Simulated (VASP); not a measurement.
```
Te
1.0
    2.10884    -3.65261     0.00000
    2.10884     3.65261     0.00000
    0.00000     0.00000     5.95504
Te
3
Direct
  0.00000   0.28361   0.66667
  0.71639   0.71639   0.00000
  0.28361   0.00000   0.33333
```

These are r2SCAN meta-GGA, VASP's PBE PAW potentials (set 64) (plane waves; VASP) values and carry that method's errors. Run with 500 eV cut-off, 8×8×5 Γ-centred mesh, first-order Methfessel-Paxton smearing of 0.10 eV, potentials Te.

Problem. The ions, cell shape and volume at an external pressure of 5.0 GPa are relaxed. The starting cell is already compressed, with a pressure of about 4.9 GPa at the first step. What does this cell relax into?

Solution. 
```
Te
1.0
    2.10325    -3.64294     0.00000
    2.10325     3.64294     0.00000
    0.00000     0.00000     5.96137
Te
3
Cartesian
  2.70359  -2.60312   3.97425
  3.00582   0.00000   5.96137
  2.70359   2.60312   1.98712
```
Space group P3_121 (152), at a tolerance of 0.03 Å.

Problem. How do energy and volume change from the first to the last step?

Solution. The energy (σ→0) changes by +3.9 meV/atom and the volume by -0.4 %, in 5 ionic steps.

The compound is Te in the trig structure. This run relaxes it under an external pressure of 5 GPa. Symmetry was kept, so distortions that lower it aren't found.
